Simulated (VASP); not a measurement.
**A VASP study of AlCo (r2SCAN): structure first, properties next**

Wanted: the relaxed cell of AlCo and its properties. The steps: magnetic order: ferromagnetic, magnetic order: antiferromagnetic, q = (0, 0, 1/2), magnetic order: antiferromagnetic, q = (1/2, 1/2, 1/2), magnetic order: antiferromagnetic, q = (1/2, 1/2, 0), the orders side by side, relaxing cell and atoms (r2SCAN), density, ELF and potential (r2SCAN), band structure (r2SCAN), total and projected DOS (r2SCAN) and optical spectrum (r2SCAN). The start is a computed cell from the Materials Project.

Main program and level: VASP 6.6.1; r2SCAN, spin-polarised from a ferromagnetic start (one magnetic atom a cell); plane waves and PAW (Al, Co), in the first sound run; inputs show where later runs differ.

**1. Starting point**

It takes space group Pm-3m (No. 221, cubic). The conventional cell has a = 2.819 Å, b = 2.819 Å, c = 2.819 Å, α = 90.00°, β = 90.00°, γ = 90.00°. Nearest to Al lie 8 Co at 2.44 Å. Nearest to Co lie 8 Al at 2.44 Å. Farther neighbours are not listed.

Coordinates:

```cif
data_structure
_symmetry_space_group_name_H-M 'P 1'
_symmetry_Int_Tables_number 1
_cell_length_a 2.8194
_cell_length_b 2.8194
_cell_length_c 2.8194
_cell_angle_alpha 90.000
_cell_angle_beta 90.000
_cell_angle_gamma 90.000
_cell_volume 22.41
loop_
_atom_site_label
_atom_site_type_symbol
_atom_site_fract_x
_atom_site_fract_y
_atom_site_fract_z
_atom_site_occupancy
Al1 Al 0.00000 0.00000 0.00000 1
Co2 Co 0.50000 0.50000 0.50000 1
```

**2. Magnetic order: ferromagnetic**

The properties of a magnet depend on its order, so a few collinear patterns are compared first on the cell as listed, beginning with all moments parallel. r2SCAN adds the kinetic-energy density, costs more than a GGA and is run with LASPH.

The input, INCAR:

```
SYSTEM = AlCo
PREC = Accurate
ENCUT = 400
EDIFF = 1E-06
NELM = 100
ISMEAR = 1
SIGMA = 0.2
LREAL = .FALSE.
ALGO = Normal
METAGGA = R2SCAN
LASPH = .TRUE.
NBANDS = 15
ISPIN = 2
MAGMOM = 0 2
LMAXMIX = 4
LORBIT = 11
LWAVE = .FALSE.
LCHARG = .FALSE.
KPAR = 4
ISIF = 2
```

The input, POSCAR:

```
AlCo
1.0
    2.8194032100      0.0000000000      0.0000000000
    0.0000000000      2.8194032100      0.0000000000
    0.0000000000      0.0000000000      2.8194032100
Al Co
1 1
Direct
    0.0000000000      0.0000000000      0.0000000000
    0.5000000000      0.5000000000      0.5000000000
```

The input, KPOINTS:

```
Automatic mesh
0
Gamma
8 8 8
0 0 0
```

The projector-augmented-wave data sets are Al and Co (PBE family, release 64).

The run is started by

```bash
mpirun -np 4 vasp_std
```

Log:

```text
[banner, memory and clock lines left out]
running    4 mpi-ranks, on    1 nodes
 distrk:  each k-point on    1 cores,    4 groups
 distr:  one band on    1 cores,    1 groups

 POSCAR found type information on POSCAR AlCo
 POSCAR found :  2 types and       2 ions
|                                                                             |
|               ----> ADVICE to this user running VASP <----                  |
|                                                                             |
|     You enforced a specific xc type in the INCAR file but a different       |
|     [... a line on the potential file left out ...]
|     I HOPE YOU KNOW WHAT YOU ARE DOING!                                     |
|                                                                             |

 LDA part: xc-table for (None), standard interpolation
 POSCAR, INCAR and KPOINTS ok, starting setup
 FFT: planning ... GRIDC
 FFT: planning ... GRID_SOFT
 FFT: planning ... GRID
 WAVECAR not read
 entering main loop
       N       E                     dE             d eps       ncg     rms          rms(c)
DAV:   1     0.193969141020E+02    0.19397E+02   -0.44472E+03  2188   0.715E+02
DAV:   2    -0.224359095685E+02   -0.41833E+02   -0.37488E+02  2485   0.145E+02
DAV:   3    -0.237681938620E+02   -0.13323E+01   -0.13264E+01  2555   0.288E+01
DAV:   4    -0.237881112955E+02   -0.19917E-01   -0.19912E-01  2826   0.320E+00
DAV:   5    -0.237887117008E+02   -0.60041E-03   -0.60039E-03  2659   0.559E-01    0.144E+01
DAV:   6    -0.248212519784E+02   -0.10325E+01   -0.44341E+01  2415   0.911E+01    0.175E+01
DAV:   7    -0.209827804586E+02    0.38385E+01   -0.20471E+01  2500   0.503E+01    0.330E+00
DAV:   8    -0.210644920345E+02   -0.81712E-01   -0.30443E-01  2522   0.491E+00    0.201E+00
DAV:   9    -0.210745618803E+02   -0.10070E-01   -0.83435E-02  2796   0.238E+00    0.135E+00
DAV:  10    -0.210762766064E+02   -0.17147E-02   -0.28040E-02  2832   0.170E+00    0.414E-01
DAV:  11    -0.210781932521E+02   -0.19166E-02   -0.40150E-03  2409   0.498E-01    0.137E-01
DAV:  12    -0.210783059048E+02   -0.11265E-03   -0.90685E-04  2755   0.232E-01    0.576E-02
DAV:  13    -0.210783262226E+02   -0.20318E-04   -0.93113E-05  2732   0.622E-02    0.243E-02
DAV:  14    -0.210783282705E+02   -0.20479E-05   -0.37181E-06  2287   0.159E-02    0.138E-02
DAV:  15    -0.210783308857E+02   -0.26152E-05   -0.17460E-06  1503   0.108E-02    0.247E-03
DAV:  16    -0.210783313742E+02   -0.48859E-06   -0.39493E-07  1211   0.578E-03
   1 F= -.21078331E+02 E0= -.21078087E+02  d E =-.733699E-03  mag=     0.1464
```

Elapsed: 17 s, on 4 MPI ranks of AMD EPYC 7R43, shared host; peak memory 0.39 GiB.

The logs omit lines about the potential files and the build; timing stands in the text.

Parts of OUTCAR (step 2):

```text
ion  position               nearest neighbor table
   1  0.000  0.000  0.000-   2 2.44   2 2.44   2 2.44   2 2.44   2 2.44   2 2.44   2 2.44   2 2.44

  LATTYP: Found a simple cubic cell.
 ALAT       =     2.8194032100

 Subroutine GETGRP returns: Found 48 space group operations
 (whereof 48 operations were pure point group operations)

The static configuration has the point symmetry O_h .

 Found     35 irreducible k-points:

   k-points           NKPTS =     35   k-points in BZ     NKDIM =     35   number of bands    NBANDS=     15

   dimension x,y,z NGX =    18 NGY =   18 NGZ =   18
   dimension x,y,z NGXF=    36 NGYF=   36 NGZF=   36

   ENCUT  =  400.0 eV  29.40 Ry    5.42 a.u.   4.60  4.60  4.60*2*pi/ulx,y,z

   NELECT =      12.0000    total number of electrons

 k-points in reciprocal lattice and weights: Automatic mesh
   0.00000000  0.00000000  0.00000000       0.002
   0.12500000  0.00000000  0.00000000       0.012
   0.25000000  0.00000000  0.00000000       0.012
   0.37500000  0.00000000  0.00000000       0.012
   0.50000000  0.00000000  0.00000000       0.006
   0.12500000  0.12500000  0.00000000       0.023
   0.25000000  0.12500000  0.00000000       0.047
   0.37500000  0.12500000  0.00000000       0.047
   0.50000000  0.12500000  0.00000000       0.023
[...]
0.50000000  0.50000000  0.37500000       0.012
   0.50000000  0.50000000  0.50000000       0.002

 average (electrostatic) potential at core
       1 -71.6667       2 -82.2705

 E-fermi :  10.8425

 spin component 1
 k-point     1 :       0.0000    0.0000    0.0000
  band No.  band energies     occupation
    ...
      2       7.5263      1.00000
      3       7.5263      1.00000
      4       9.7602      1.00000
      5       9.7602      1.00000
      6       9.7602      1.00000
      7      17.4617      0.00000
      8      17.4617      0.00000
      9      17.4617      0.00000
     10      20.0110      0.00000
     11      20.0111      0.00000
    ...

 k-point     2 :       0.1250    0.0000    0.0000
  band No.  band energies     occupation
    ...
      2       7.4881      1.00000
      3       7.6136      1.00000
      4       9.6049      1.00000
      5       9.6049      1.00000
      6       9.7776      1.00000
      7      15.1238      0.00000
      8      17.8878      0.00000
      9      17.8878      0.00000
     10      19.9797      0.00000
     11      22.1579      0.00000
    ...

 k-point     3 :       0.2500    0.0000    0.0000
  band No.  band energies     occupation
    ...
      2       7.0981      1.00000
      3       7.8328      1.00000
      4       9.2648      1.00000
      5       9.2648      1.00000
      6       9.8185      1.00000
      7      12.5046     -0.00000
      8      19.0447      0.00000
      9      19.0447      0.00000
     10      19.8903      0.00000
     11      24.3393      0.00000
    ...

 k-point     4 :       0.3750    0.0000    0.0000
  band No.  band energies     occupation
    ...
      2       5.7406      1.00000
      3       8.0664      1.00000
      4       8.9639      1.00000
      5       8.9639      1.00000
      6       9.8600      1.00000
      7      11.1877     -0.01742
      8      19.7793      0.00000
      9      20.7098      0.00000
     10      20.7098      0.00000
     11      25.5584      0.00000
    ...

 k-point     5 :       0.5000    0.0000    0.0000
  band No.  band energies     occupation
    ...
      2       3.7319      1.00000
      3       8.1677      1.00000
      4       8.8481      1.00000
      5       8.8481      1.00000
      6       9.8772      1.00000
      7      10.9148      0.21501
      8      19.7252      0.00000
      9      22.2529      0.00000
     10      22.2529      0.00000
     11      23.6381      0.00000
    ...

 k-point     6 :       0.1250    0.1250    0.0000
  band No.  band energies     occupation
    ...
      2       7.5490      1.00000
      3       7.6237      1.00000
      4       9.4245      1.00000
      5       9.5930      1.00000
      6       9.6572      1.00000
      7      15.0442      0.00000
      8      15.9453      0.00000
      9      18.3066      0.00000
     10      21.0746      0.00000
     11      23.4423      0.00000
    ...

  Total        0.0788956      0.0788956      0.0788956      0.0000000      0.0000000     -0.0000000
  in kB        5.6401637      5.6401637      5.6401637      0.0000000      0.0000000     -0.0000000
  external PRESSURE =       5.6401637 kB  Pullay stress =       0.0000000 kB

  energy-cutoff  :      400.00
  volume of cell :       22.41
      direct lattice vectors                 reciprocal lattice vectors
     2.819403210  0.000000000  0.000000000     0.354684990  0.000000000  0.000000000
     0.000000000  2.819403210  0.000000000     0.000000000  0.354684990  0.000000000
     0.000000000  0.000000000  2.819403210     0.000000000  0.000000000  0.354684990

 POSITION                                       TOTAL-FORCE (eV/Angst)
 -----------------------------------------------------------------------------------
      0.00000      0.00000      0.00000         0.000000      0.000000      0.000000
      1.40970      1.40970      1.40970         0.000000      0.000000      0.000000
 -----------------------------------------------------------------------------------
    total drift:                                0.000000     -0.000000      0.000000

  FREE ENERGIE OF THE ION-ELECTRON SYSTEM (eV)
  ---------------------------------------------------
  free  energy   TOTEN  =       -21.0783313742 eV

  energy  without entropy=      -21.0775976752  energy(sigma->0) =      -21.07808681

 total charge
# of ion       s       p       d       tot
------------------------------------------
    1        0.396   0.456   0.000   0.852
    2        0.469   0.575   7.507   8.551
--------------------------------------------------
tot          0.865   1.032   7.507   9.403

 magnetization (x)
# of ion       s       p       d       tot
------------------------------------------
    1       -0.002  -0.008   0.000  -0.009
    2       -0.002  -0.016   0.226   0.208
--------------------------------------------------
tot         -0.004  -0.024   0.226   0.198

[... 6 further parts left out ...]
```

The k-mesh is coarse for a metal. SCAN-type functionals tend to overstate the moments of itinerant magnets. The PAW data sets were made with PBE, which is usual practice but a small mismatch for other functionals.

This step gave:

```yaml
scf_cycles: 16
electrons: 12
bands: 15
irreducible_k_points: 35
symmetry_operations: 48
free_energy_toten: -21.08 eV
energy_at_zero_smearing: -21.08 eV
fermi_energy: 10.84 eV
pressure: 0.5640 GPa
moment_of_the_cell_from_the_last_line_of_the_log: 0.1464 μB
metallic: yes
```

Spin moment in the PAW sphere by atom:

```
atom  spin moment in the PAW sphere (μB)
 Al1                              -0.009
 Co2                               0.208
```

The run ends ferromagnetic with a largest moment of 0.21 μB, and the mesh shows no gap.

**3. Magnetic order: antiferromagnetic, q = (0, 0, 1/2)**

This step: r2SCAN, spin-polarised from an antiferromagnetic start; plane waves and PAW (Al, Co) (VASP 6.6.1).

System of this step: AlCo. It takes space group Pm-3m (No. 221, cubic). The conventional cell has a = 2.819 Å, b = 2.819 Å, c = 2.819 Å, α = 90.00°, β = 90.00°, γ = 90.00°. Nearest to Al lie 8 Co at 2.44 Å. Nearest to Co lie 8 Al at 2.44 Å. Farther neighbours are not listed.

Next, a pattern with opposite moments, which needs a doubled cell; q is given in the reciprocal vectors of the primitive cell.

Changes to INCAR since step 2:

```diff
@@ -11,5 +11,5 @@
 LASPH = .TRUE.
-NBANDS = 15
+NBANDS = 20
 ISPIN = 2
-MAGMOM = 0 2
+MAGMOM = 0 0 2 -2
 LMAXMIX = 4
```

The input, POSCAR:

```
AlCo
1.0
    2.8194032100      0.0000000000      0.0000000000
    0.0000000000      2.8194032100      0.0000000000
    0.0000000000      0.0000000000      5.6388064200
Al Co
2 2
Direct
    0.0000000000      0.0000000000      0.0000000000
    0.0000000000      0.0000000000      0.5000000000
    0.5000000000      0.5000000000      0.2500000000
    0.5000000000      0.5000000000      0.7500000000
```

The input, KPOINTS:

```
Automatic mesh
0
Gamma
8 8 4
0 0 0
```

The run is started by

```bash
mpirun -np 4 vasp_std
```

Log:

```text
[banner, memory and clock lines left out]
running    4 mpi-ranks, on    1 nodes
 distrk:  each k-point on    1 cores,    4 groups
 distr:  one band on    1 cores,    1 groups

 POSCAR found type information on POSCAR AlCo
 POSCAR found :  2 types and       4 ions
 [... a notice as in an earlier step ...]

 LDA part: xc-table for (None), standard interpolation
 POSCAR, INCAR and KPOINTS ok, starting setup
 FFT: planning ... GRIDC
 FFT: planning ... GRID_SOFT
 FFT: planning ... GRID
 WAVECAR not read
 entering main loop
       N       E                     dE             d eps       ncg     rms          rms(c)
DAV:   1     0.890016800378E+02    0.89002E+02   -0.88979E+03  3616   0.110E+03
DAV:   2    -0.424582427507E+02   -0.13146E+03   -0.12472E+03  3628   0.245E+02
DAV:   3    -0.476674370015E+02   -0.52092E+01   -0.50860E+01  4168   0.631E+01
DAV:   4    -0.477761946594E+02   -0.10876E+00   -0.10865E+00  4400   0.820E+00
DAV:   5    -0.477805729658E+02   -0.43783E-02   -0.43781E-02  4652   0.161E+00    0.205E+01
DAV:   6    -0.497332135949E+02   -0.19526E+01   -0.67438E+01  4052   0.141E+02    0.258E+01
DAV:   7    -0.419101966305E+02    0.78230E+01   -0.30432E+01  4020   0.846E+01    0.385E+00
DAV:   8    -0.421490408225E+02   -0.23884E+00   -0.98924E-01  4456   0.109E+01    0.271E+00
DAV:   9    -0.421731963494E+02   -0.24156E-01   -0.10186E-01  5100   0.426E+00    0.173E+00
DAV:  10    -0.421726846201E+02    0.51173E-03   -0.26963E-02  5156   0.221E+00    0.682E-01
DAV:  11    -0.421767342127E+02   -0.40496E-02   -0.16308E-02  4796   0.139E+00    0.161E-01
DAV:  12    -0.421772382324E+02   -0.50402E-03   -0.17205E-03  5348   0.548E-01    0.710E-02
DAV:  13    -0.421772728804E+02   -0.34648E-04   -0.19912E-04  5252   0.126E-01    0.452E-02
DAV:  14    -0.421772753298E+02   -0.24494E-05   -0.10972E-04  5472   0.131E-01    0.202E-02
DAV:  15    -0.421772789840E+02   -0.36542E-05   -0.84260E-06  4124   0.341E-02    0.806E-03
DAV:  16    -0.421772795304E+02   -0.54640E-06   -0.14148E-06  2372   0.139E-02
   1 F= -.42177280E+02 E0= -.42176991E+02  d E =-.866177E-03  mag=     0.0000
```

Wall time 47 s (4 MPI ranks); peak memory 0.55 GiB; 3.1 min of CPU time.

Parts of OUTCAR (step 3):

```text
  LATTYP: Found a simple tetragonal cell.
 ALAT       =     2.8194032100
 C/A-ratio  =     2.0000000000

 Subroutine GETGRP returns: Found 16 space group operations
 (whereof 16 operations were pure point group operations)

The static configuration has the point symmetry D_4h.

 Found     45 irreducible k-points:

   k-points           NKPTS =     45   k-points in BZ     NKDIM =     45   number of bands    NBANDS=     20

   dimension x,y,z NGX =    18 NGY =   18 NGZ =   40
   dimension x,y,z NGXF=    36 NGYF=   36 NGZF=   80

   ENCUT  =  400.0 eV  29.40 Ry    5.42 a.u.   4.60  4.60  9.20*2*pi/ulx,y,z

   NELECT =      24.0000    total number of electrons

 E-fermi :  10.7767

 spin component 1
 k-point     1 :       0.0000    0.0000    0.0000
  band No.  band energies     occupation
    ...
      8       8.8716      1.00000
      9       9.7885      1.00000
     10       9.8691      1.00000
     11       9.8691      1.00000
     12      10.0193      1.00000
     13      11.2543     -0.00188
     14      17.4303      0.00000
     15      17.4303      0.00000
     16      17.4357      0.00000
     17      19.7071      0.00000
    ...

 k-point     2 :       0.1250    0.0000    0.0000
  band No.  band energies     occupation
    ...
      8       8.9005      1.00000
      9       9.6380      1.00000
     10       9.7080      1.00000
     11       9.8741      1.00000
     12       9.8876      1.00000
     13      11.2419     -0.00243
     14      15.1751      0.00000
     15      17.8595      0.00000
     16      17.8645      0.00000
     17      18.7106      0.00000
    ...

 k-point     3 :       0.2500    0.0000    0.0000
  band No.  band energies     occupation
    ...
      8       8.9712      1.00000
      9       9.3041      1.00000
     10       9.3519      1.00000
     11       9.5528      1.00000
     12       9.9313      1.00000
     13      11.1625     -0.00998
     14      12.7028     -0.00000
     15      16.8216      0.00000
     16      16.9231      0.00000
     17      19.0221      0.00000
    ...

 k-point     4 :       0.3750    0.0000    0.0000
  band No.  band energies     occupation
    ...
      8       9.0056      1.00000
      9       9.0304      1.00000
     10       9.0430      1.00000
     11       9.2626      1.00000
     12       9.9759      1.00000
     13      10.8199      0.32175
     14      11.6643     -0.00000
     15      14.5150     -0.00000
     16      15.3016      0.00000
     17      19.7765      0.00000
    ...

  Total        0.6993069      0.6993069     -0.2172008      0.0000000     -0.0000000      0.0000000
  in kB       24.9963626     24.9963626     -7.7637312      0.0000000     -0.0000000      0.0000000
  external PRESSURE =      14.0763314 kB  Pullay stress =       0.0000000 kB

  energy-cutoff  :      400.00
  volume of cell :       44.82
      direct lattice vectors                 reciprocal lattice vectors
     2.819403210  0.000000000  0.000000000     0.354684990  0.000000000  0.000000000
     0.000000000  2.819403210  0.000000000     0.000000000  0.354684990  0.000000000
     0.000000000  0.000000000  5.638806420     0.000000000  0.000000000  0.177342495

 POSITION                                       TOTAL-FORCE (eV/Angst)
 -----------------------------------------------------------------------------------
      0.00000      0.00000      0.00000        -0.000000      0.000000      0.000000
      0.00000      0.00000      2.81940         0.000000      0.000000      0.000000
      1.40970      1.40970      1.40970         0.000000      0.000000      0.000000
      1.40970      1.40970      4.22910         0.000000      0.000000      0.000000
 -----------------------------------------------------------------------------------
    total drift:                                0.000000      0.000000     -0.000000

  FREE ENERGIE OF THE ION-ELECTRON SYSTEM (eV)
  ---------------------------------------------------
  free  energy   TOTEN  =       -42.1772795304 eV

  energy  without entropy=      -42.1764133530  energy(sigma->0) =      -42.17699080

 total charge
# of ion       s       p       d       tot
------------------------------------------
    1        0.396   0.458   0.000   0.854
    2        0.396   0.458   0.000   0.854
    3        0.471   0.572   7.507   8.550
    4        0.471   0.572   7.507   8.550
--------------------------------------------------
tot          1.735   2.060  15.014  18.809

 magnetization (x)
# of ion       s       p       d       tot
------------------------------------------
    1        0.000   0.000   0.000   0.000
    2        0.000   0.000   0.000   0.000
    3        0.002  -0.021   0.448   0.429
    4       -0.002   0.021  -0.448  -0.429
--------------------------------------------------
tot          0.000   0.000  -0.000  -0.000

[... 6 further parts left out ...]
```

This step gave:

* electrons: 24
* bands: 20
* irreducible k-points: 45
* symmetry operations: 16
* free energy (TOTEN): -42.18 eV
* energy at zero smearing: -42.18 eV
* Fermi energy: 10.78 eV
* pressure: 1.408 GPa

Spin moment in the PAW sphere by atom:

```
atom  spin moment in the PAW sphere (μB)
 Al1                               0.000
 Al2                               0.000
 Co3                               0.429
 Co4                              -0.429
```

The energy lies -5.2 meV an atom from the first pattern. The run ends antiferromagnetic with a largest moment of 0.43 μB, and the mesh shows no gap.

(Part 1 of 5 ends here.)

[Lines on the potential files, build, host, timing and source positions are cut from VASP's logs without a mark.]

[Logs are printed without paths, hosts, clocks, repeated set-up lines and the standing remarks that a program may print on its own settings, such as how far it seeks lower states.]

[Hosts, paths, dates, database ids (printed as entryN), source tags and the programs' standing remarks are cut or masked in the printed files.]

[A measured line is paired with the nearest computed mode of its activity, which favours agreement.]

[In band tables of VASP the shares of atoms and orbitals are scaled to a sum of 1 inside the atoms' spheres.]
